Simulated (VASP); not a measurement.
These are PBE GGA with D3 dispersion (zero damping), VASP's PBE PAW potentials (set 64) (plane waves; VASP 6.6.1) values and carry that method's errors.

VASP input:

**INCAR**
```
# general
SYSTEM  = EuS
PREC    = Accurate
ENCUT   = 520   # plane-wave cut-off (eV)
LREAL   = .FALSE.
LASPH   = .TRUE.

# electronic loop
EDIFF   = 1E-6   # SCF stop (eV)
NELM    = 100   # most electronic steps
ALGO    = Normal   # blocked Davidson
LMAXMIX = 6   # l cut-off of mixed one-centre charges

# smearing
ISMEAR  = 0   # Gaussian
SIGMA   = 0.05   # width (eV)

# functional
GGA     = PE
IVDW    = 11   # D3, zero damping

# ions
IBRION  = 2
NSW     = 60   # most ionic steps
ISIF    = 3
EDIFFG  = -0.01   # ionic stop

# output
LWAVE   = .FALSE.
LCHARG  = .FALSE.
```

File POSCAR:
```
EuS
1
    0.0000000000     2.9850000000     2.9850000000
    2.9850000000     0.0000000000     2.9850000000
    2.9850000000     2.9850000000     0.0000000000
Eu S
1 1
Direct
  0.0000000000   0.0000000000   0.0000000000
  0.5000000000   0.5000000000   0.5000000000
```

KPOINTS:
```
Automatic
0
gamma
  7 7 7
```

POTCAR, in this order: Eu_2 S (PBE.64 set). Program: vasp_std.

The resulting files:

File OSZICAR:
```
       N       E                     dE             d eps       ncg     rms          rms(c)
DAV:   1     0.733470507617E+02    0.73347E+02   -0.59579E+03   456   0.111E+03
DAV:   2    -0.427705703835E+01   -0.77624E+02   -0.73240E+02   658   0.297E+02
DAV:   3    -0.108000651954E+02   -0.65230E+01   -0.63219E+01   735   0.663E+01
DAV:   4    -0.109147995291E+02   -0.11473E+00   -0.11458E+00   706   0.750E+00
DAV:   5    -0.109160133698E+02   -0.12138E-02   -0.12131E-02   722   0.770E-01    0.123E+01
DAV:   6    -0.105988352460E+02    0.31718E+00   -0.95934E-01   696   0.565E+00    0.875E+00
DAV:   7    -0.106124411152E+02   -0.13606E-01   -0.16484E-01   752   0.268E+00    0.327E+00
DAV:   8    -0.106173794110E+02   -0.49383E-02   -0.20633E-02   650   0.988E-01    0.167E-01
DAV:   9    -0.106177834730E+02   -0.40406E-03   -0.83393E-04   615   0.247E-01    0.123E-01
DAV:  10    -0.106181336159E+02   -0.35014E-03   -0.52704E-04   582   0.172E-01    0.737E-02
DAV:  11    -0.106181211564E+02    0.12459E-04   -0.95196E-05   717   0.589E-02    0.215E-02
DAV:  12    -0.106181216632E+02   -0.50675E-06   -0.40913E-06   671   0.175E-02
   1 F= -.11045712E+02 E0= -.11045712E+02  d E =-.110457E+02
       N       E                     dE             d eps       ncg     rms          rms(c)
DAV:   1    -0.110387547299E+02   -0.42063E+00   -0.85356E+00   599   0.288E+01    0.580E+00
DAV:   2    -0.107089273055E+02    0.32983E+00   -0.55677E-01   647   0.474E+00    0.217E+00
DAV:   3    -0.106289623847E+02    0.79965E-01   -0.16376E-01   678   0.338E+00    0.134E+00
DAV:   4    -0.106220273372E+02    0.69350E-02   -0.99371E-03   719   0.127E+00    0.870E-01
DAV:   5    -0.106203208107E+02    0.17065E-02   -0.62228E-03   699   0.910E-01    0.230E-01
DAV:   6    -0.106202687274E+02    0.52083E-04   -0.45224E-04   691   0.148E-01    0.263E-02
DAV:   7    -0.106202703100E+02   -0.15827E-05   -0.87656E-06   703   0.280E-02    0.129E-02
DAV:   8    -0.106202697882E+02    0.52184E-06   -0.52497E-07   346   0.603E-03
   2 F= -.11091090E+02 E0= -.11091090E+02  d E =-.453776E-01
       N       E                     dE             d eps       ncg     rms          rms(c)
DAV:   1    -0.106437479805E+02   -0.23478E-01   -0.25774E-01   631   0.497E+00    0.954E-01
DAV:   2    -0.106338232458E+02    0.99247E-02   -0.16960E-02   652   0.828E-01    0.399E-01
DAV:   3    -0.106313479541E+02    0.24753E-02   -0.50054E-03   681   0.595E-01    0.194E-01
DAV:   4    -0.106311271321E+02    0.22082E-03   -0.31755E-04   719   0.228E-01    0.133E-01
DAV:   5    -0.106310831810E+02    0.43951E-04   -0.14888E-04   699   0.142E-01    0.385E-02
DAV:   6    -0.106310787625E+02    0.44184E-05   -0.13451E-05   702   0.258E-02    0.331E-03
DAV:   7    -0.106310784201E+02    0.34242E-06   -0.18033E-07   319   0.513E-03
   3 F= -.11093496E+02 E0= -.11093496E+02  d E =-.477839E-01
```

### OUTCAR
```
------------------------ aborting loop because EDIFF is reached ----------------------------------------
 Edisp (eV)   -0.46242
  FORCE on cell =-STRESS in cart. coord.  units (eV):
  Direction    XX          YY          ZZ          XY          YZ          ZX
  --------------------------------------------------------------------------------------
  Total       0.00342     0.00342     0.00342     0.00000     0.00000    -0.00000
  in kB       0.11085     0.11085     0.11085     0.00000     0.00000    -0.00000
  external pressure =        0.11 kB  Pullay stress =        0.00 kB
  volume of cell :       49.36
      direct lattice vectors                 reciprocal lattice vectors
     0.000000000  2.911477547  2.911477547    -0.171734108  0.171734108  0.171734108
     2.911477547 -0.000000000  2.911477547     0.171734108 -0.171734108  0.171734108
     2.911477547  2.911477547  0.000000000     0.171734108  0.171734108 -0.171734108
  FREE ENERGIE OF THE ION-ELECTRON SYSTEM (eV)
  ---------------------------------------------------
  free  energy   TOTEN  =       -11.0934961836 eV

  energy  without entropy=      -11.0934961836  energy(sigma->0) =      -11.09349618

 reached required accuracy - stopping structural energy minimisation
```
(Selected blocks of OUTCAR.)

File CONTCAR:
```
EuS
   1.00000000000000
     0.0000000000000000    2.9114775474057564    2.9114775474057564
     2.9114775474057564   -0.0000000000000000    2.9114775474057564
     2.9114775474057564    2.9114775474057564    0.0000000000000000
  Eu              S
     1     1
Direct
     0.0000000000000000    0.0000000000000000    0.0000000000000000
     0.5000000000000000    0.5000000000000000    0.5000000000000000
```

OUTCAR:
```
 val. band max:        2.1116720225   @ k =   0.0000   0.0000   0.0000

 cond. band min:       4.1188653831   @ k =   0.4286   0.4286   0.0000


 Fermi energy:         2.3820388545

 k-point     1 :       0.0000    0.0000    0.0000
  band No.  band energies     occupation
      1     -13.8333      2.00000
      2     -13.8333      2.00000
      3     -13.8333      2.00000
      4      -9.0302      2.00000
      5       2.1117      2.00000
      6       2.1117      2.00000
      7       2.1117      2.00000
      8       6.1668      0.00000
      9       6.1668      0.00000
     10       6.1668      0.00000
     11       6.2141      0.00000

 k-point     2 :       0.1429    0.0000    0.0000
  band No.  band energies     occupation
      1     -13.9593      2.00000
      2     -13.8400      2.00000
      3     -13.8400      2.00000
      4      -8.8097      2.00000
      5       1.3281      2.00000
      6       1.7494      2.00000
      7       1.7494      2.00000
      8       6.1975      0.00000
      9       6.5403      0.00000
     10       6.5403      0.00000
     11       7.1928      0.00000

 k-point     3 :       0.2857    0.0000    0.0000
  band No.  band energies     occupation
      1     -14.2142      2.00000
      2     -13.8547      2.00000
      3     -13.8547      2.00000
      4      -8.3231      2.00000
      5       0.0848      2.00000
      6       1.1320      2.00000
      7       1.1320      2.00000
      8       6.5606      0.00000
      9       7.5477      0.00000
     10       7.5477      0.00000
     11       8.8499      0.00000

 k-point     4 :       0.4286    0.0000    0.0000
  band No.  band energies     occupation
      1     -14.3969      2.00000
      2     -13.8665      2.00000
      3     -13.8665      2.00000
      4      -7.9290      2.00000
      5      -0.7143      2.00000
      6       0.7445      2.00000
      7       0.7445      2.00000
      8       7.4860      0.00000
      9       8.8997      0.00000
...
```

The 4f electrons are frozen in the core of the lanthanide potential, so 4f levels, which can set the real gap, and their magnetism are missing. Energy and stress use the plane-wave basis of the starting cell.

The compound is EuS in the rock salt structure. This run relaxes it. Symmetry was kept, so distortions that lower it aren't found.
